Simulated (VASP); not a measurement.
These are HSE06 screened hybrid, VASP's PBE PAW potentials (set 64) (plane waves; VASP 6.6.1) values and carry that method's errors.

Input for VASP

File POSCAR:
```
Ga35GeN36
1
    4.8683178927    -8.4321738171     0.0000000000
    4.8683178927     8.4321738171     0.0000000000
    0.0000000000     0.0000000000    10.5562839806
Ga N Ge
35 36 1
Direct
  0.2221769982   0.1110927729   0.2501096018
  0.1101885802   0.2205808385   0.9997554317
  0.2220050334   0.1106323563   0.7491723787
  0.1078636131   0.2201178711   0.4999973710
  0.2179889786   0.4422463637   0.2482254795
  0.1101636347   0.5556552241   0.9996777611
  0.2212443587   0.4435510505   0.7531959928
  0.1079707744   0.5541037474   0.4998538754
  0.2221759702   0.7775923086   0.2500474737
  0.1109996364   0.8885702056   0.9995478950
  0.2221442192   0.7774097289   0.7491006409
  0.1111382828   0.8887677527   0.4995567963
  0.5551325291   0.1108250085   0.2506748867
  0.4440627325   0.2207721438   0.0000751104
  0.5557438155   0.1110075756   0.7496239337
  0.4454389134   0.2208498595   0.4999734551
  0.5568781347   0.4428688726   0.2488128600
  0.4442554066   0.5552876529   0.0007043073
  0.5560497101   0.4434499988   0.7534895898
  0.5569852612   0.7807707861   0.2485679127
  0.4440267648   0.8894036304   0.9998390133
  0.5559806631   0.7784271651   0.7531220561
  0.4457162449   0.8915169769   0.4998948319
  0.8888723930   0.1106369906   0.2507028493
  0.7778046800   0.2221566349   0.0005598774
  0.8885833091   0.1109414495   0.7495587533
  0.7776692873   0.2220768762   0.4984894102
  0.8889448793   0.4448241977   0.2507446642
  0.7785595432   0.5556640012   0.9998973539
  0.8886924046   0.4440511757   0.7494832062
  0.7788392329   0.5544356737   0.4998541564
  0.8886982332   0.7776296428   0.2499245597
  0.7785893359   0.8893359105   0.9997623928
  0.8887118541   0.7774046522   0.7491436968
  0.7791464419   0.8912160263   0.4999949659
  0.2222275356   0.1112198624   0.4385181764
  0.1100022665   0.2198678762   0.1866193318
  0.2221100908   0.1105054662   0.9374286813
  0.1110122313   0.2220625123   0.6887533085
  0.1949655462   0.4305255556   0.4312752493
  0.1100439832   0.5565980581   0.1865948458
  0.2202549048   0.4431962578   0.9417592702
  0.1111303278   0.5550869843   0.6886202037
  0.2223834504   0.7775018329   0.4384590513
  0.1110666155   0.8887704771   0.1880283044
  0.2220692536   0.7776766887   0.9373657934
  0.1109988155   0.8885201313   0.6877026526
  0.5554850811   0.1112454181   0.4382074000
  0.4434231595   0.2205056341   0.1871508582
  0.5560994042   0.1111571535   0.9378813090
  0.4444739808   0.2220723982   0.6887882098
  0.5665720006   0.4333981117   0.4329642212
  0.4438688648   0.5552459941   0.1903744732
  0.5561425993   0.4431884414   0.9420050619
  0.4446962449   0.5552259397   0.7101419302
  0.5674968808   0.8012157317   0.4324253078
  0.4433567279   0.8894974105   0.1869446590
  0.5561637605   0.7791624707   0.9417218682
  0.4445850542   0.8886480479   0.6886876685
  0.8882921294   0.1106062734   0.4381686957
  0.7777368142   0.2221790784   0.1887792102
  0.8884115402   0.1110914314   0.9377588199
  0.7776932314   0.2220311287   0.6872074339
  0.8881246407   0.4442548238   0.4382079600
  0.7791490887   0.5563905081   0.1870324251
  0.8884359560   0.4438530788   0.9377403787
  0.7774324150   0.5551260378   0.6886603381
  0.8887501625   0.7776411107   0.4383511878
  0.7792657042   0.8893836028   0.1868147181
  0.8889916675   0.7776770691   0.9374202571
  0.7775155684   0.8885889058   0.6886773772
  0.4427604514   0.5550203750   0.4965828212
```

INCAR:
```
AEXX = 0.25
ALGO = Normal
EDIFF = 1E-5
ENCUT = 400
GGA = PE
HFSCREEN = 0.2
ISIF = 0
ISMEAR = 0
ISYM = 0
LASPH = .TRUE.
LCHARG = .FALSE.
LHFCALC = .TRUE.
LMAXMIX = 4
LREAL = Auto
LWAVE = .FALSE.
NELECT = 292.0
NELM = 50
NELMIN = 4
PREC = Normal
PRECFOCK = Fast
SIGMA = 0.05
SYSTEM = Ga35GeN36
```

KPOINTS:
```
Automatic mesh
0
Gamma
1 1 1
0 0 0
```

POTCAR, in this order: Ga N Ge (PBE.64 set). Program: vasp_gam. Read from the step before: WAVECAR.

What VASP printed:

OSZICAR:
```
       N       E                     dE             d eps       ncg     rms          rms(c)
DAV:   1    -0.511755821420E+03   -0.51176E+03   -0.22559E+01   378   0.124E+01    0.945E+00
DAV:   2    -0.511913424890E+03   -0.15760E+00   -0.70555E-01   444   0.142E+00    0.648E+00
DAV:   3    -0.511864967348E+03    0.48458E-01   -0.21838E-02   426   0.378E-01    0.376E+00
DAV:   4    -0.511845084903E+03    0.19882E-01   -0.16217E-02   417   0.232E-01    0.213E+00
DAV:   5    -0.511839117728E+03    0.59672E-02   -0.40167E-03   426   0.118E-01    0.118E+00
DAV:   6    -0.511836962844E+03    0.21549E-02   -0.99347E-04   426   0.720E-02    0.656E-01
DAV:   7    -0.511836233327E+03    0.72952E-03   -0.32524E-04   423   0.456E-02    0.364E-01
DAV:   8    -0.511835995770E+03    0.23756E-03   -0.12070E-04   414   0.283E-02    0.202E-01
DAV:   9    -0.511835922955E+03    0.72815E-04   -0.41438E-05   363   0.155E-02    0.111E-01
DAV:  10    -0.511835902595E+03    0.20360E-04   -0.13240E-05   219   0.849E-03    0.611E-02
DAV:  11    -0.511835898423E+03    0.41715E-05   -0.60788E-06   243   0.486E-03
   1 F= -.51183590E+03 E0= -.51183590E+03  d E =-.137540E-11
```

File OUTCAR:
```
------------------------ aborting loop because EDIFF is reached ----------------------------------------
  volume of cell :      866.68
      direct lattice vectors                 reciprocal lattice vectors
     4.868317893 -8.432173817  0.000000000     0.102704879 -0.059296690  0.000000000
     4.868317893  8.432173817  0.000000000     0.102704879  0.059296690  0.000000000
     0.000000000  0.000000000 10.556283981     0.000000000  0.000000000  0.094730305
  FREE ENERGIE OF THE ION-ELECTRON SYSTEM (eV)
  ---------------------------------------------------
  free  energy   TOTEN  =      -511.8358984234 eV

  energy  without entropy=     -511.8358984234  energy(sigma->0) =     -511.83589842

  exchange ACFDT corr.  =         0.00000000  see jH, gK, PRB 81, 115126
```
(Selected blocks of OUTCAR.)

The cell is charged, with a uniform compensating background. The supercell is sampled at Γ alone, which is coarse: total energies, pressure and levels can be off, energies of defects by several tenths of an eV.

The cell is a supercell with a defect, built from GaN (wurtzite): Ge_Ga, charge -3. Ge on a Ga site is a donor, so this charge is a hypothetical one: four electrons fill two levels above the valence band, and the upper pair probably sits in the conduction band, not bound to the defect. The energy shouldn't be read as that of a stable, localised charge state. The cell's shape comes from a PBE relaxation. The run is not spin-polarised, so no state with unpaired spins was tried.
